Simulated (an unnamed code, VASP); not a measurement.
# CaZnP4O12 (relaxed from phosphate glass): VASP beside the unnamed code

Wanted: the spread between two codes on one cell, functional and k mesh. The structure shown is the end of the unnamed-code relaxation below.

Method: plane waves, with VASP 6.6.1 beside it; PBE, in the unnamed code.

### Step 1. The structure

The cell holds 36 atoms: 8 P, 2 Zn, 2 Ca and 24 O. Its edges and angles: a = 9.155 Å, b = 7.793 Å, c = 7.298 Å, α = 87.6°, β = 90.0°, γ = 95.2°. As first built, before any earlier steps moved the atoms or strained the cell (in the runner's words): kind phosphate glass; units_of_the_quenched_model {'P2O5': 4, 'ZnO': 2, 'CaO': 2}; melt_K 2600; rate_K_ps 10; atoms 36.

### Step 2. The unnamed code: relaxation, PBE

The unnamed code runs on its PAW soft_1 files.

This run makes the geometry at which the two programs are then compared.

input.yaml reads:

```yaml
crystal:
  lattice:
    - [7.9927919508, 0.0, 0.0]
    - [0.0, 7.9927919508, 0.0]
    - [0.0, 0.0, 7.9927919508]
  atoms:
    - { symbol: P, position: [0.390242, 0.463037, 0.817267] }
    - { symbol: P, position: [0.041816, 0.765587, 0.236747] }
    - { symbol: P, position: [0.71013, 0.681618, 0.40971] }
    - { symbol: P, position: [0.666688, 0.916833, 0.718879] }
    - { symbol: P, position: [0.194509, 0.160583, 0.713787] }
    - { symbol: P, position: [0.65075, 0.151284, 0.21054] }
    - { symbol: P, position: [0.021646, 0.854433, 0.860459] }
    - { symbol: P, position: [0.748522, 0.400446, 0.9302] }
    - { symbol: Zn, position: [0.532553, 0.745236, 0.062919] }
    - { symbol: Zn, position: [0.840395, 0.284111, 0.556558] }
    - { symbol: Ca, position: [0.317381, 0.784858, 0.527017] }
    - { symbol: Ca, position: [0.258872, 0.362584, 0.366421] }
    - { symbol: O, position: [0.106038, 0.736484, 0.744362] }
    - { symbol: O, position: [0.140954, 0.896738, 0.326212] }
    - { symbol: O, position: [0.088658, 0.236292, 0.577793] }
    - { symbol: O, position: [0.621128, 0.978533, 0.139635] }
    - { symbol: O, position: [0.779616, 0.152012, 0.34754] }
    - { symbol: O, position: [0.329948, 0.062224, 0.627657] }
    - { symbol: O, position: [0.101515, 0.03051, 0.826011] }
    - { symbol: O, position: [0.382798, 0.527059, 0.64027] }
    - { symbol: O, position: [0.55462, 0.670857, 0.305184] }
    - { symbol: O, position: [0.838915, 0.873847, 0.803108] }
    - { symbol: O, position: [0.88781, 0.35818, 0.815356] }
    - { symbol: O, position: [0.032652, 0.815242, 0.048244] }
    - { symbol: O, position: [0.863354, 0.754651, 0.314408] }
    - { symbol: O, position: [0.725761, 0.26524, 0.067654] }
    - { symbol: O, position: [0.531817, 0.843488, 0.825668] }
    - { symbol: O, position: [0.121724, 0.598843, 0.270787] }
    - { symbol: O, position: [0.764361, 0.571937, 0.007031] }
    - { symbol: O, position: [0.669365, 0.809625, 0.553844] }
    - { symbol: O, position: [0.278599, 0.302441, 0.816551] }
    - { symbol: O, position: [0.767423, 0.518182, 0.482359] }
    - { symbol: O, position: [0.574701, 0.406332, 0.844131] }
    - { symbol: O, position: [0.487807, 0.232082, 0.259328] }
    - { symbol: O, position: [0.68154, 0.099708, 0.687973] }
    - { symbol: O, position: [0.361658, 0.571455, 0.96725] }
  symmetry: { detect: false }
kpoints:
  mp_grid: { grid: [2, 2, 2] }
scf:
  occupations: { method: fermi_dirac, width: 0.05 }
hamiltonian:
  xc: pbe
  pseudopotentials: { kind: paw, paw: { folder: soft_1 } }
output:
  forces: true
  stress: true
relax:
  f_tol: 0.04
  max_steps: 160
  escape_saddle: false
  cell: { stress_tol: 0.4, fix: [] }
```

On the command line:

```bash
$ dft run input.yaml --threads 4 --pin off --max-ram 14336MiB --backend cpu --events-out ev --progress --plain --runs-dir out
```

Numbers of over 12 decimals in the logs are rounded to 6 here.

The log of the run:

```text
Engine: dft, aarch64-unknown-linux-gnu
Pseudopotentials: kind: paw
Pseudopotential: P, paw, valence charge 5, recommended cutoff 420 eV (normal), soft_1/P.paw
Pseudopotential: Zn, paw, valence charge 12, recommended cutoff 420 eV (normal), soft_1/Zn.paw
Pseudopotential: Ca, paw, valence charge 10, recommended cutoff 420 eV (normal), soft_1/Ca.paw
Pseudopotential: O, paw, valence charge 6, recommended cutoff 420 eV (normal), soft_1/O.paw
Functional definition: PBE
  parameter kappa = 0.804
  parameter beta = 0.066725
  exchange = pbe_x(kappa = kappa, mu = beta*pi^2/3)
  correlation = pbe_c(beta = beta)
Crystal: 36 atoms, lattice volume = 510.617 Å³
Basis set: ecut = 420 eV, 9939 PW (Γ), exchange–correlation on 108×108×108 points (8 copies of the dense FFT grid, shifted against one another)
Bands: 150, of which v1, the nominal top of the filled ones, is band 114 counted from 1 (113 counted from 0)
Symmetry: 1 space group operations
k-points: 8
Non-local potential: P, projectors of the file, l = 0: 2, l = 1: 2, l = 2: 1
Non-local potential: Zn, projectors of the file, l = 0: 2, l = 1: 2, l = 2: 3, l = 3: 1
Non-local potential: Ca, projectors of the file, l = 0: 3, l = 1: 2, l = 2: 2
Non-local potential: O, projectors of the file, l = 0: 2, l = 1: 2, l = 2: 1
PAW form: soft (Blöchl's): semilocal exchange-correlation on the pseudo side does not see the compensation charge
PAW one-centre angular grid: P, 110 points (default); XC on 64 Gauss nodes
PAW one-centre angular grid: Zn, 590 points (default); XC on 64 Gauss nodes
PAW one-centre angular grid: Ca, 110 points (default); XC on 64 Gauss nodes
PAW one-centre angular grid: O, 110 points (default); XC on 64 Gauss nodes
Initial density: superposition of atomic densities (chi_scale 0.1, normalization cell, long waves kept (reshape's long-wave potential 0.58 eV rms))
Initial wavefunctions: pseudopotential atomic-orbital guess
Functional: x = pbe(κ = 0.804, μ = 0.219515), c = pbe(β = 0.066725)
SCF iter   1: F=—  HF=-29976.027716 eV  |F-HF|=—  |Δ(HF+E_count)|=         —  Δρ=1.15e-1  dr2=7.61e1  ethr=3.10e-3  ⟨swp⟩=11.1  Hψ=7751  notcnv=0  defer=130
preconditioner: auto → Resta (q_TF=auto, 2.385 Å⁻¹)  ε∞=3.7  [insulator: Δε(μ)=1.076 eV  Ē_g=14.606 eV  σ=0.050 eV  W_gap=1.00  n_scr=122 (ndim 8)  ℏωp=23.9 eV  f_vac=0.101  D(μ)=0.00/eV (n_scr^D=0)  ε∞_Penn≈3.7]
SCF iter   2: F=—  HF=-29954.602715 eV  |F-HF|=—  |Δ(HF+E_count)|=    2.14e1  Δρ=4.06e-2  dr2=1.08e1  ethr=3.10e-3  ⟨swp⟩=4.4  Hψ=2615  notcnv=0  defer=189
SCF iter   3: F=—  HF=-29951.603639 eV  |F-HF|=—  |Δ(HF+E_count)|=    3.00e0  Δρ=1.77e-2  dr2=2.22e0  ethr=3.10e-3  ⟨swp⟩=3.9  Hψ=2041  notcnv=0  defer=237
SCF iter   4: F=—  HF=-29951.147066 eV  |F-HF|=—  |Δ(HF+E_count)|=   4.57e-1  Δρ=9.06e-3  dr2=3.08e-1  ethr=9.75e-4  ⟨swp⟩=5.8  Hψ=2777  notcnv=0  defer=244
SCF iter   5: F=—  HF=-29951.114829 eV  |F-HF|=—  |Δ(HF+E_count)|=   3.22e-2  Δρ=3.06e-3  dr2=4.85e-2  ethr=1.35e-4  ⟨swp⟩=4.6  Hψ=2233  notcnv=0  defer=245
SCF iter   6: F=—  HF=-29951.114016 eV  |F-HF|=—  |Δ(HF+E_count)|=   8.14e-4  Δρ=1.50e-3  dr2=1.01e-2  ethr=2.13e-5  ⟨swp⟩=3.0  Hψ=2227  notcnv=0  defer=245
SCF iter   7: F=—  HF=-29951.116419 eV  |F-HF|=—  |Δ(HF+E_count)|=   2.40e-3  Δρ=6.76e-4  dr2=2.32e-3  ethr=4.42e-6  ⟨swp⟩=2.9  Hψ=1896  notcnv=0  defer=245
SCF iter   8: F=—  HF=-29951.117690 eV  |F-HF|=—  |Δ(HF+E_count)|=   1.27e-3  Δρ=2.21e-4  dr2=3.65e-4  ethr=1.02e-6  ⟨swp⟩=2.5  Hψ=1721  notcnv=0  defer=245
SCF iter   9: F=—  HF=-29951.117968 eV  |F-HF|=—  |Δ(HF+E_count)|=   2.77e-4  Δρ=1.69e-4  dr2=1.18e-4  ethr=1.60e-7  ⟨swp⟩=2.4  Hψ=1839  notcnv=0  defer=245
SCF iter  10: F=—  HF=-29951.117956 eV  |F-HF|=—  |Δ(HF+E_count)|=   1.13e-5  Δρ=3.71e-5  dr2=8.06e-6  ethr=5.17e-8  ⟨swp⟩=3.0  Hψ=1720  notcnv=0  defer=245
SCF iter  11: F=—  HF=-29951.118826 eV  |F-HF|=—  |Δ(HF+E_count)|=   8.70e-4  Δρ=3.01e-5  dr2=3.35e-6  ethr=3.54e-9  ⟨swp⟩=3.0  Hψ=2385  notcnv=0  defer=245
SCF iter  12: F=—  HF=-29951.118826 eV  |F-HF|=—  |Δ(HF+E_count)|=   4.30e-7  Δρ=1.60e-5  dr2=9.16e-7  ethr=1.47e-9  ⟨swp⟩=2.4  Hψ=1875  notcnv=0  defer=245
SCF iter  13: F=-29951.118826 eV  HF=-29951.118826 eV  |F-HF|=4.26e-9  |Δ(HF+E_count)|=   1.72e-7  Δρ=2.83e-6  dr2=5.47e-8  ethr=4.39e-11  ⟨swp⟩=4.8  Hψ=5232  notcnv=0
SCF 1 converged in 13 iterations: F = -29951.118826 eV  dr2 = 5.47e-8
  greatest PAW one-centre occupation: 0.995 electrons in one spin orbital (limit 2), on the Ca atom at site 10 (counted from 0), in its partial waves of l = 0
relax step   1: F+E_penalty+E_count = -29951.11882554 eV  Δ(F+E_penalty+E_count) = +0.000e0 eV  max|allowed force component| = 3.169e0 eV/Å  Δτ_max = 0.0000 Å  P = +3.241 GPa  Ω = 510.617 Å³  (13 SCF iters, dr2 threshold 1.00e-7 eV, accepted)
[...]
relax step  62: F+E_penalty+E_count = -29955.68576152 eV  Δ(F+E_penalty+E_count) = -3.037e-4 eV  max|allowed force component| = 3.503e-2 eV/Å  Δτ_max = 0.0290 Å  P = -0.006 GPa  Ω = 518.110 Å³  energy of the carried Pulay correction = -1.257e-2 eV  (8 SCF iters, dr2 threshold 1.32e-7 eV, accepted)
[...]
relax step  63: F+E_penalty+E_count = -29955.70316038 eV  Δ(F+E_penalty+E_count) = -1.740e-2 eV  max|allowed force component| = 3.533e-2 eV/Å  Δτ_max = 0.0000 Å  P = +0.017 GPa  Ω = 518.110 Å³  stress off target by 9.65e-2 GPa  SCF on the basis re-selected at this cell (its energy is not comparable with the rows above)  (5 SCF iters)
basis re-selected at this cell: Δ(F+E_penalty+E_count) = -1.740e-2 eV, ΔP = +0.024 GPa vs the last step (what re-selecting the basis moved, of the pressure what is left beyond the Pulay correction that the steps carried, after the strain that the cell walked since its last selection, with what the two solves' SCF thresholds leave and, on support functions, any second-order correction that the steps lacked; it is no m [...]
SCF converged after 5 iterations
Free energy (F): -29955.703160 eV
Harris-Foulkes:  -29955.703160 eV  (|F-HF|=6.11e-9)
Internal energy: -29955.703160 eV  (E = F + TS)
E sigma→0 (E₀):  -29955.703160 eV
Fermi energy:    4.951701 eV
--- Per-component energies (eV) ---
  E_band       = -1312.908430
  E_kinetic    = 5503.050222
  E_local      = -20028.306236  (includes V_loc(G=0)·N_el)
  E_nonlocal   = 3325.178689
  E_hartree    = 7558.178219
  E_xc         = -2729.965049
  E_vxc        = -3120.347284  (∫ρ·V_xc dr)
  E_paw        = -13911.423731  (= ΣΔE_a)
  E_vpaw       = -2108.860811  (= ΣTr[D̂ρ^β])
  E_aug_tail   = 0.018180  (compensation charges beyond the density's cutoff)
  E_ewald      = -9672.433454
  E_smearing   = -0.000000  (= −TS)
  E_closure    = 0.000000  (closes the sum)
  Σ components = -29955.703160   (vs F -29955.703160, Δ=0.00e0)
--- Forces (eV/Å), atoms counted from 1 ---
  atom   1  P      0.01601708    -0.00026543    -0.01275375
  atom   2  P      0.00892116     0.00047989    -0.00177127
  atom   3  P      0.00738947    -0.00285471     0.01067448
  atom   4  P     -0.03228432    -0.02056740     0.02646556
  atom   5  P     -0.00108021     0.01320411     0.01273821
  atom   6  P      0.02436532    -0.01078516     0.01977462
  atom   7  P     -0.01073674    -0.00393713     0.01947963
  atom   8  P      0.01906425     0.01009685     0.00883103
  atom   9  Zn     0.00114699     0.00036392    -0.00566444
  atom  10  Zn     0.00632856     0.00032938    -0.01355091
  atom  11  Ca    -0.00546223    -0.00299518    -0.00624483
  atom  12  Ca    -0.00314520     0.00861006    -0.01866585
  atom  13  O      0.00547124     0.00485167    -0.00711050
  atom  14  O     -0.01427010    -0.00378752     0.00377133
  atom  15  O      0.00145337     0.00325176     0.00415274
  atom  16  O     -0.01322808     0.01231205    -0.00215639
  atom  17  O     -0.00173327     0.00200728     0.00545382
  atom  18  O      0.00853252    -0.00442759    -0.00361106
  atom  19  O     -0.00475490    -0.03532773     0.00162274
  atom  20  O     -0.00415120     0.00224311     0.01268413
  atom  21  O     -0.00405559     0.00361206    -0.01870129
  atom  22  O      0.01454610     0.01402709     0.00294145
  atom  23  O     -0.00130846    -0.00879183    -0.00748952
  atom  24  O     -0.00900024     0.01477523    -0.00815841
[...]
atom  29  O     -0.00493489     0.01051659     0.00711333
  atom  30  O      0.00088997     0.01022296    -0.01748393
  atom  31  O     -0.00243464     0.01937662    -0.01704496
  atom  32  O     -0.00606230     0.00197968    -0.00891864
  atom  33  O     -0.00908634    -0.00414195     0.01906819
  atom  34  O     -0.00604834    -0.01229483    -0.00863478
  atom  35  O      0.00431790     0.00309992    -0.01353014
  atom  36  O     -0.00912007    -0.01980397     0.01548124
  max |Σ_I F_I| component: 2.37e-5 eV/Å
--- Stress (GPa, compression-positive) ---
        0.076546      -0.021908      -0.034196
       -0.021907      -0.008441       0.028661
       -0.034199       0.028663      -0.016247
  P = ⅓ Tr σ = 0.0173 GPa (0.173 kbar)
--- Relaxed structure (60 steps of the walk, 55 accepted, 3 SCFs on fresh bases) ---
  F+E_penalty+E_count = -29955.70316038 eV   max|allowed force component| = 3.533e-2 eV/Å   (the final SCF, on the basis selected at the relaxed cell)
  cell:  # Å, volume = 518.1099 Å³
    - [9.147077, -0.379037, 0.00422083]
    - [-0.379037, 7.782282, 0.156378]
    - [0.00422083, 0.156378, 7.296221]
  atoms:
    - { symbol: P, position: [0.384457, 0.492821, 0.825733] }
    - { symbol: P, position: [0.081198, 0.723363, 0.236215] }
    - { symbol: P, position: [0.780976, 0.636577, 0.401267] }
    - { symbol: P, position: [0.778958, 0.866692, 0.704292] }
    - { symbol: P, position: [0.183174, 0.226776, 0.704919] }
    - { symbol: P, position: [0.515974, 0.134931, 0.219716] }
    - { symbol: P, position: [0.063196, 0.905715, 0.879471] }
    - { symbol: P, position: [0.669461, 0.373463, 0.934144] }
    - { symbol: Zn, position: [0.578433, 0.755991, 0.061285] }
    - { symbol: Zn, position: [0.744992, 0.234429, 0.541686] }
    - { symbol: Ca, position: [0.384389, 0.875719, 0.577687] }
    - { symbol: Ca, position: [0.265530, 0.446983, 0.336054] }
    - { symbol: O, position: [0.154876, 0.811351, 0.759862] }
    - { symbol: O, position: [0.200632, 0.758025, 0.376176] }
    - { symbol: O, position: [0.103000, 0.313988, 0.553868] }
    - { symbol: O, position: [0.479034, 0.960115, 0.134972] }
    - { symbol: O, position: [0.574917, 0.108593, 0.417462] }
    - { symbol: O, position: [0.308403, 0.128925, 0.649275] }
    - { symbol: O, position: [0.071253, 0.108596, 0.842204] }
    - { symbol: O, position: [0.386470, 0.572146, 0.631731] }
    - { symbol: O, position: [0.643278, 0.708468, 0.328687] }
    - { symbol: O, position: [0.890737, 0.851864, 0.877067] }
    - { symbol: O, position: [0.770345, 0.307082, 0.795734] }
    - { symbol: O, position: [0.097765, 0.889960, 0.091338] }
    - { symbol: O, position: [0.919341, 0.752012, 0.309666] }
    - { symbol: O, position: [0.654562, 0.232879, 0.101352] }
    - { symbol: O, position: [0.626514, 0.865613, 0.786165] }
    - { symbol: O, position: [0.083672, 0.553024, 0.150101] }
    - { symbol: O, position: [0.703824, 0.552176, 0.00128526] }
    - { symbol: O, position: [0.797354, 0.685353, 0.614542] }
    - { symbol: O, position: [0.238565, 0.365342, 0.856040] }
    - { symbol: O, position: [0.799603, 0.447806, 0.396861] }
    - { symbol: O, position: [0.509002, 0.360666, 0.837237] }
    - { symbol: O, position: [0.391986, 0.251531, 0.213181] }
    - { symbol: O, position: [0.836831, 0.012565, 0.576060] }
    - { symbol: O, position: [0.393563, 0.611032, 0.985527] }
```

The job ended after 13 min (4 threads of Arm Neoverse V1, shared host; peak memory 1.9 GiB).

The column dr2 measures how far the density is from self-consistency, as an energy; F and HF (Harris–Foulkes) agree once it is small.

(Part 1 of 2 ends here.)

[Lines on the potential files, build, host, timing and source positions are cut from VASP's logs without a mark.]

[Logs are printed without paths, hosts, clocks, repeated set-up lines and the standing remarks that a program may print on its own settings, such as how far it seeks lower states.]

[Hosts, paths, dates, database ids (printed as entryN), source tags and the programs' standing remarks are cut or masked in the printed files.]

[VASP runs that did not converge can be left out without a line of their own.]
